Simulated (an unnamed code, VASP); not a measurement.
# Cross-check of K10Al10Si16B18O79 (glassy 46SiO2-26B2O3-14Al2O3-14K2O (mol %)) between VASP and the unnamed code, part 2 of 2

One calculation is typed for both programs; each brings its own data sets. How far apart do they land? Of the first pair: The structure shown is the start of the unnamed-code relaxation below; VASP solves that cell, so the two are compared at the walk's first step.

VASP 6.6.1 and the unnamed code.

So far. Step 3 (VASP: single point, PBE, start cell, pair 1): The run ends at a pressure of 1.52 GPa, with forces up to 0.50 eV/Å.

### Step 6. VASP: single point, PBE, relaxed atoms in a fixed cell, pair 2

Level of this step: PBE; plane waves and PAW (Si, B, Al, K_sv, O) (VASP).

The same cell, functional and mesh now go to VASP, with its own data sets.

Input file INCAR:

```
SYSTEM = K10Al10Si16B18O79
PREC = Accurate
ENCUT = 600
EDIFF = 1E-06
NELM = 120
ISMEAR = 0
SIGMA = 0.01
LREAL = Auto
ALGO = Normal
GGA = PE
NBANDS = 449
LORBIT = 11
LWAVE = .FALSE.
LCHARG = .FALSE.
ISIF = 2
LASPH = .TRUE.
GGA_COMPAT = .FALSE.
EFERMI = MIDGAP
```

Input file POSCAR:

```
K10Al10Si16B18O79
1.0
   12.0928200000      0.1755400000     -0.1002200000
    0.1737800000     12.3061200000      0.2317200000
   -0.0992200000      0.2317200000     12.1682300000
Si B Al K O
16 18 10 10 79
Direct
    0.0746800000      0.3404600000      0.6005100000
    0.4794800000      0.2728500000      0.8146000000
    0.4714300000      0.1694100000      0.4672600000
    0.1575200000      0.2360200000      0.1444900000
    0.6939500000      0.0037100000      0.9938400000
    0.6059300000      0.0901600000      0.2824200000
    0.4819900000      0.5278300000      0.4524300000
    0.1552200000      0.2912000000      0.3637900000
    0.1748800000      0.4905000000      0.7769200000
    0.1477500000      0.0888200000      0.6373800000
    0.8550900000      0.1355800000      0.8439800000
    0.8441700000      0.4129700000      0.3054300000
    0.1288000000      0.7343800000      0.2000800000
    0.9271100000      0.5080500000      0.0880700000
    0.1053600000      0.0911200000      0.8703200000
    0.2744200000      0.8962200000      0.3254200000
    0.3282700000      0.4382400000      0.3055500000
    0.6018600000      0.2022500000      0.0864500000
    0.0714000000      0.0264300000      0.0745700000
    0.9956300000      0.7083900000      0.0134500000
    0.2807400000      0.1264300000      0.3251500000
    0.9341800000      0.7755700000      0.3370600000
    0.9134800000      0.4784100000      0.5330500000
    0.3750900000      0.0257100000      0.6244900000
    0.5765600000      0.5533700000      0.8328900000
    0.6149600000      0.4197400000      0.3221300000
    0.3661000000      0.5672200000      0.8888900000
    0.1039700000      0.9596900000      0.4523300000
    0.5584200000      0.4034200000      0.9745100000
    0.3287100000      0.1298000000      0.9152200000
[... 97 atom lines left out ...]
    0.4698100000      0.3547700000      0.9134500000
    0.1638600000      0.4162000000      0.6656100000
    0.1023000000      0.9965000000      0.9688500000
    0.8659500000      0.8495100000      0.2710500000
    0.0179200000      0.9518600000      0.3820500000
    0.2051200000      0.8369600000      0.2286200000
```

Input file KPOINTS:

```
Automatic mesh
0
Gamma
1 1 1
0 0 0
```

PAW data sets: Si, B, Al, K_sv and O (PBE family, release 64).

Started as:

```bash
export OMP_NUM_THREADS=3
mpirun -np 1 vasp_gam
```

What it wrote:

```text
[... set-up lines as in an earlier step ...]
 entering main loop
       N       E                     dE             d eps       ncg     rms          rms(c)
DAV:   1     0.751847001548E+04    0.75185E+04   -0.45033E+05   898   0.175E+03
DAV:   2    -0.378468760915E+03   -0.78969E+04   -0.75950E+04  1115   0.429E+02
DAV:   3    -0.108490127658E+04   -0.70643E+03   -0.70089E+03  1068   0.135E+02
DAV:   4    -0.111081644554E+04   -0.25915E+02   -0.25811E+02  1108   0.252E+01
[...]
DAV:  18    -0.984653801890E+03    0.21773E-05   -0.29137E-05  1148   0.892E-03    0.157E-02
DAV:  19    -0.984653799285E+03    0.26050E-05   -0.95220E-06  1036   0.655E-03    0.745E-03
DAV:  20    -0.984653798681E+03    0.60406E-06   -0.74646E-06   996   0.635E-03
   1 F= -.98465380E+03 E0= -.98465380E+03  d E =0.000000E+00
```

Hardware: 1 × NVIDIA H100 80GB HBM3 (shared with other runs) with 1 MPI rank × 3 threads of AMD EPYC 7R13 (Zen 3), shared host.

OUTCAR, selected parts (step 6):

```text
  Total        9.1500105      2.5657734      2.3699663     -0.2996356      0.0593201     -0.5143288
  in kB        8.1008792      2.2715843      2.0982283     -0.2652797      0.0525185     -0.4553564
  external PRESSURE =       4.1568973 kB  Pullay stress =       0.0000000 kB

 POSITION                                       TOTAL-FORCE (eV/Angst)
 -----------------------------------------------------------------------------------
[...]
4.17251      5.58343      2.39492         0.037707     -0.001804     -0.058772
      9.86910      1.65687      8.72188        -0.028800     -0.016483     -0.082781
      5.81822      2.98067      1.28755        -0.024530     -0.001187      0.028202
     10.65106      1.47192      3.05407         0.027045     -0.033983     -0.001339
      0.45760      9.03383      3.74417         0.028037      0.002079     -0.021682
      0.96608      0.33927      6.65727         0.013191      0.013710      0.010329
      6.31335      5.79244      0.82198        -0.026778      0.055621      0.042056
     10.42132      5.68665      5.28048         0.015388      0.014865      0.002954
      2.21138      2.10662      4.64900        -0.025166     -0.020689      0.018955
      8.90661     11.57591      1.41888         0.018614      0.012588      0.022666
     10.93515      9.47711      5.43208         0.002832     -0.021207      0.058314
     11.97517      9.44636     11.07984        -0.003547     -0.027011     -0.062694
      2.61313      7.78787      2.61059         0.042211     -0.049047     -0.003185
[...]
-----------------------------------------------------------------------------------
    total drift:                                0.034129      0.010248     -0.019731

  FREE ENERGIE OF THE ION-ELECTRON SYSTEM (eV)
  ---------------------------------------------------
  free  energy   TOTEN  =      -984.6537986807 eV

  energy  without entropy=     -984.6537986807  energy(sigma->0) =     -984.65379868

[... 1 part as in an earlier step ...]

[... 2 further parts left out ...]
[key lines of the parts left out:]
E-fermi :   3.0443
```

The run ends at a pressure of 0.42 GPa, with forces up to 0.098 eV/Å.

### Step 7. Differences

What differs besides the data sets and the points named for the pairs above, as far as they apply: the cutoff is 420 eV in the unnamed code and 600 eV in VASP (PREC = Accurate, projectors in real space). Total energies have different zeros and are not compared.

The two programs side by side:

```
              quantity  unnamed  VASP  difference
        pressure (GPa)    0.49   0.42       +0.07
gap on the k mesh (eV)   3.625  3.627      -0.001
```

Forces on 7 of the 133 atoms, those with the largest forces and the largest differences (eV/Å; atoms numbered as in POSCAR):

```
atom        unnamed x, y, z            VASP x, y, z
 Si8    0.004, 0.015, 0.005    -0.013, 0.073, 0.046
Si11   0.000, 0.001, -0.002     0.042, 0.058, 0.066
 B23   0.005, -0.003, 0.010   -0.072, -0.047, 0.000
 O63  0.002, -0.009, -0.002  -0.034, -0.056, -0.043
 O74   -0.003, 0.000, 0.003  -0.029, -0.016, -0.083
O103   0.010, -0.015, 0.003    0.009, -0.073, 0.044
O131  -0.005, 0.005, -0.005   -0.057, 0.056, -0.031
```

The forces differ by 25 meV/Å r.m.s., where the r.m.s. force is 0.008 eV/Å in the unnamed code and 0.025 eV/Å in VASP: the atoms lie near their places of rest in the unnamed code, so a percentage would say little (all taken over all components). A gap on the mesh is an upper bound, since the band edges may lie between its points.

### Step 8. Results

```yaml
r_m_s_force_difference_single_point_pbe_start_cell_pair_1: 25 meV/Å
r_m_s_force_difference_single_point_pbe_relaxed_atoms_in_a_fixed_cell_pair_2: 25 meV/Å
```

The r.m.s. force difference is 25 meV/Å (single point, PBE, start cell, pair 1), beyond the 12 meV/Å picked in this series as the mark of a large difference. What causes the difference of the single point, PBE, start cell, pair 1 pair stays open here. What causes the difference of the single point, PBE, relaxed atoms in a fixed cell, pair 2 pair stays open here. How closely two codes agree says nothing of how well the functional describes the real material.

[Lines on the potential files, build, host, timing and source positions are cut from VASP's logs without a mark.]

[Logs are printed without paths, hosts, clocks, repeated set-up lines and the standing remarks that a program may print on its own settings, such as how far it seeks lower states.]

[Hosts, paths, dates, database ids (printed as entryN), source tags and the programs' standing remarks are cut or masked in the printed files.]

[VASP runs that did not converge can be left out without a line of their own.]
